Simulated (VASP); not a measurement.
All values below come from PBEsol GGA, VASP's PBE PAW potentials (set 64) (plane waves; VASP).

The input files of a VASP run:

### KPOINTS
```
Automatic mesh
0
Gamma
6 6 3
0 0 0
```

**INCAR**
```
ALGO=Normal
EDIFF=1E-7
EDIFFG=-0.01
ENCUT=520
GGA=PS
IBRION=2
ISIF=4
ISMEAR=0
LASPH=.True.
LCHARG=.False.
LMAXMIX=4
LREAL=.False.
LWAVE=.False.
NELM=100
NSW=30
PREC=Accurate
SIGMA=0.05
SYSTEM=CdI2
```

**POSCAR**
```
CdI2
1
    2.1574920708    -3.7368861755     0.0000000000
    2.1574920708     3.7368861755     0.0000000000
   -0.0000000000    -0.0000000000     7.0921369138
Cd I
1 2
Direct
  0.0000000000   0.0000000000   0.0000000000
  0.3333330000   0.6666670000   0.2449537792
  0.6666670000   0.3333330000   0.7550462208
```

POTCAR, in this order: Cd I (PBE.64 set). Program: vasp_std.

The resulting files:

**OSZICAR**
```
       N       E                     dE             d eps       ncg     rms          rms(c)
DAV:   1     0.160977042972E+03    0.16098E+03   -0.11340E+04   578   0.129E+03
DAV:   2     0.211115368558E+01   -0.15887E+03   -0.15591E+03   721   0.276E+02
DAV:   3    -0.657525374443E+01   -0.86864E+01   -0.86742E+01   691   0.668E+01
DAV:   4    -0.669688538235E+01   -0.12163E+00   -0.12162E+00   905   0.734E+00
DAV:   5    -0.669728834945E+01   -0.40297E-03   -0.40296E-03   736   0.437E-01    0.591E+00
DAV:   6    -0.636678332757E+01    0.33051E+00   -0.77218E-01   598   0.953E+00    0.497E+00
DAV:   7    -0.633960906173E+01    0.27174E-01   -0.19817E-01   704   0.293E+00    0.225E+00
DAV:   8    -0.633788277226E+01    0.17263E-02   -0.24278E-02   658   0.188E+00    0.333E-01
DAV:   9    -0.633761218545E+01    0.27059E-03   -0.28811E-03   684   0.612E-01    0.108E-01
DAV:  10    -0.633760394977E+01    0.82357E-05   -0.32236E-04   637   0.186E-01    0.413E-02
DAV:  11    -0.633761067596E+01   -0.67262E-05   -0.21898E-05   699   0.361E-02    0.171E-02
DAV:  12    -0.633761095951E+01   -0.28355E-06   -0.20361E-06   790   0.925E-03    0.106E-02
DAV:  13    -0.633761079023E+01    0.16928E-06   -0.92007E-07   697   0.813E-03    0.848E-04
DAV:  14    -0.633761077913E+01    0.11104E-07   -0.56585E-08   384   0.192E-03
   1 F= -.63376108E+01 E0= -.63376108E+01  d E =-.633761E+01
       N       E                     dE             d eps       ncg     rms          rms(c)
DAV:   1    -0.634512998591E+01   -0.75192E-02   -0.39436E-01   580   0.307E+00    0.334E-01
DAV:   2    -0.634631707431E+01   -0.11871E-02   -0.14647E-02   662   0.671E-01    0.110E-01
DAV:   3    -0.634623659591E+01    0.80478E-04   -0.20466E-04   705   0.104E-01    0.794E-02
DAV:   4    -0.634620313403E+01    0.33462E-04   -0.10695E-04   664   0.714E-02    0.286E-02
DAV:   5    -0.634620452798E+01   -0.13939E-05   -0.14470E-05   630   0.273E-02    0.899E-03
DAV:   6    -0.634620457340E+01   -0.45423E-07   -0.33315E-07   693   0.500E-03
   2 F= -.63462046E+01 E0= -.63462046E+01  d E =-.859379E-02
       N       E                     dE             d eps       ncg     rms          rms(c)
DAV:   1    -0.635128503747E+01   -0.50805E-02   -0.35480E+00   578   0.925E+00    0.103E+00
DAV:   2    -0.636220708896E+01   -0.10922E-01   -0.13387E-01   679   0.201E+00    0.322E-01
DAV:   3    -0.636145833699E+01    0.74875E-03   -0.18039E-03   730   0.305E-01    0.229E-01
DAV:   4    -0.636114287001E+01    0.31547E-03   -0.10004E-03   663   0.220E-01    0.792E-02
DAV:   5    -0.636115323450E+01   -0.10364E-04   -0.13367E-04   629   0.845E-02    0.257E-02
DAV:   6    -0.636115330903E+01   -0.74530E-07   -0.30608E-06   749   0.147E-02    0.138E-02
DAV:   7    -0.636115361377E+01   -0.30474E-06   -0.19226E-06   718   0.784E-03    0.163E-03
DAV:   8    -0.636115370478E+01   -0.91017E-07   -0.26948E-07   644   0.322E-03
   3 F= -.63611537E+01 E0= -.63611537E+01  d E =-.235429E-01
       N       E                     dE             d eps       ncg     rms          rms(c)
DAV:   1    -0.636088496295E+01    0.26865E-03   -0.53882E-01   578   0.360E+00    0.407E-01
DAV:   2    -0.636252092569E+01   -0.16360E-02   -0.20122E-02   686   0.788E-01    0.130E-01
DAV:   3    -0.636240624805E+01    0.11468E-03   -0.28479E-04   738   0.121E-01    0.915E-02
DAV:   4    -0.636236228105E+01    0.43967E-04   -0.15180E-04   672   0.843E-02    0.320E-02
DAV:   5    -0.636236436540E+01   -0.20844E-05   -0.19425E-05   620   0.320E-02    0.108E-02
DAV:   6    -0.636236439475E+01   -0.29343E-07   -0.47217E-07   747   0.599E-03
   4 F= -.63623644E+01 E0= -.63623644E+01  d E =-.247536E-01
       N       E                     dE             d eps       ncg     rms          rms(c)
DAV:   1    -0.638547106900E+01   -0.23107E-01   -0.13191E+00   578   0.808E+00    0.856E-01
DAV:   2    -0.637289797267E+01    0.12573E-01   -0.26764E-02   606   0.133E+00    0.416E-01
DAV:   3    -0.636744272903E+01    0.54552E-02   -0.60547E-03   662   0.581E-01    0.208E-01
DAV:   4    -0.636653779223E+01    0.90494E-03   -0.20147E-03   705   0.353E-01    0.561E-02
DAV:   5    -0.636656739852E+01   -0.29606E-04   -0.15506E-04   690   0.109E-01    0.288E-02
DAV:   6    -0.636657445227E+01   -0.70538E-05   -0.75034E-06   687   0.166E-02    0.119E-02
DAV:   7    -0.636657834970E+01   -0.38974E-05   -0.42992E-06   670   0.133E-02    0.313E-03
DAV:   8    -0.636657876234E+01   -0.41263E-06   -0.58084E-07   680   0.444E-03    0.143E-03
DAV:   9    -0.636657897129E+01   -0.20896E-06   -0.28450E-07   584   0.321E-03    0.606E-04
DAV:  10    -0.636657896820E+01    0.30914E-08   -0.12247E-08   437   0.734E-04
   5 F= -.63665790E+01 E0= -.63665790E+01  d E =-.421457E-02
       N       E                     dE             d eps       ncg     rms          rms(c)
DAV:   1    -0.642194286079E+01   -0.55364E-01   -0.36556E+00   578   0.135E+01    0.144E+00
DAV:   2    -0.638692277917E+01    0.35020E-01   -0.74080E-02   605   0.214E+00    0.692E-01
DAV:   3    -0.637185068204E+01    0.15072E-01   -0.16091E-02   678   0.927E-01    0.350E-01
DAV:   4    -0.636907057880E+01    0.27801E-02   -0.58690E-03   704   0.592E-01    0.943E-02
DAV:   5    -0.636916545673E+01   -0.94878E-04   -0.45476E-04   662   0.185E-01    0.484E-02
DAV:   6    -0.636918651820E+01   -0.21061E-04   -0.24091E-05   683   0.297E-02    0.201E-02
DAV:   7    -0.636919898586E+01   -0.12468E-04   -0.14081E-05   663   0.241E-02    0.506E-03
DAV:   8    -0.636920031167E+01   -0.13258E-05   -0.16948E-06   683   0.764E-03    0.262E-03
DAV:   9    -0.636920099677E+01   -0.68509E-06   -0.88047E-07   671   0.549E-03    0.925E-04
DAV:  10    -0.636920100154E+01   -0.47692E-08   -0.37797E-08   591   0.120E-03
   6 F= -.63692010E+01 E0= -.63692010E+01  d E =-.683661E-02
       N       E                     dE             d eps       ncg     rms          rms(c)
DAV:   1    -0.636925664822E+01   -0.55651E-04   -0.36963E-03   578   0.428E-01    0.448E-02
DAV:   2    -0.636922132885E+01    0.35319E-04   -0.75226E-05   589   0.728E-02    0.219E-02
DAV:   3    -0.636920569142E+01    0.15637E-04   -0.18230E-05   694   0.321E-02    0.108E-02
DAV:   4    -0.636920329382E+01    0.23976E-05   -0.54785E-06   689   0.178E-02    0.298E-03
DAV:   5    -0.636920335875E+01   -0.64929E-07   -0.37357E-07   636   0.527E-03
   7 F= -.63692034E+01 E0= -.63692034E+01  d E =-.683896E-02
       N       E                     dE             d eps       ncg     rms          rms(c)
DAV:   1    -0.636921575259E+01   -0.12459E-04   -0.49613E-03   578   0.327E-01    0.386E-02
DAV:   2    -0.636923187302E+01   -0.16120E-04   -0.18716E-04   676   0.734E-02    0.126E-02
DAV:   3    -0.636923109823E+01    0.77480E-06   -0.23935E-06   706   0.106E-02    0.887E-03
DAV:   4    -0.636923069417E+01    0.40406E-06   -0.10427E-06   672   0.637E-03    0.311E-03
DAV:   5    -0.636923060614E+01    0.88022E-07   -0.10786E-07   365   0.236E-03
   8 F= -.63692306E+01 E0= -.63692306E+01  d E =-.272474E-04
```

OUTCAR:
```
------------------------ aborting loop because EDIFF is reached ----------------------------------------
  FORCE on cell =-STRESS in cart. coord.  units (eV):
  Direction    XX          YY          ZZ          XY          YZ          ZX
  --------------------------------------------------------------------------------------
  Total       -0.1656986     -0.1656986     -0.1606653     -0.0000000     -0.0000000      0.0000000
  in kB       -2.3214709     -2.3214711     -2.2509532     -0.0000000     -0.0000000      0.0000000
  external PRESSURE =      -2.2979651 kB  Pullay stress =       0.0000000 kB
  volume of cell :      114.36
      direct lattice vectors                 reciprocal lattice vectors
     2.120802971 -3.673338685 -0.000000000     0.235759760 -0.136115954 -0.000000000
     2.120802971  3.673338685  0.000000000     0.235759760  0.136115954  0.000000000
     0.000000000 -0.000000000  7.339642271     0.000000000 -0.000000000  0.136246422
  FREE ENERGIE OF THE ION-ELECTRON SYSTEM (eV)
  ---------------------------------------------------
  free  energy   TOTEN  =        -6.3692306061 eV

  energy  without entropy=       -6.3692306061  energy(sigma->0) =       -6.36923061

 reached required accuracy - stopping structural energy minimisation
```
(Selected blocks of OUTCAR.)

CONTCAR:
```
CdI2
   1.00000000000000
     2.1208029712521737   -3.6733386850284724   -0.0000000000000001
     2.1208029712521737    3.6733386850284724    0.0000000000000001
     0.0000000000000000   -0.0000000000000001    7.3396422708188975
  Cd              I
     1     2
Direct
     0.0000000000000000    1.0000000000000000    1.0000000000000000
     0.3333330000000032    0.6666669999999968    0.2319228085373624
     0.6666669999999968    0.3333330000000032    0.7680771914626375
```

Without a dispersion term in the relaxation, distances and binding between the weakly bound layers, chains or molecules are unreliable, and so is what depends on them.

The compound is CdI2 in the 1T layered structure. This cell is one point of a volume scan, at 1.06 of the reference volume. Symmetry was kept, so distortions that lower it aren't found.
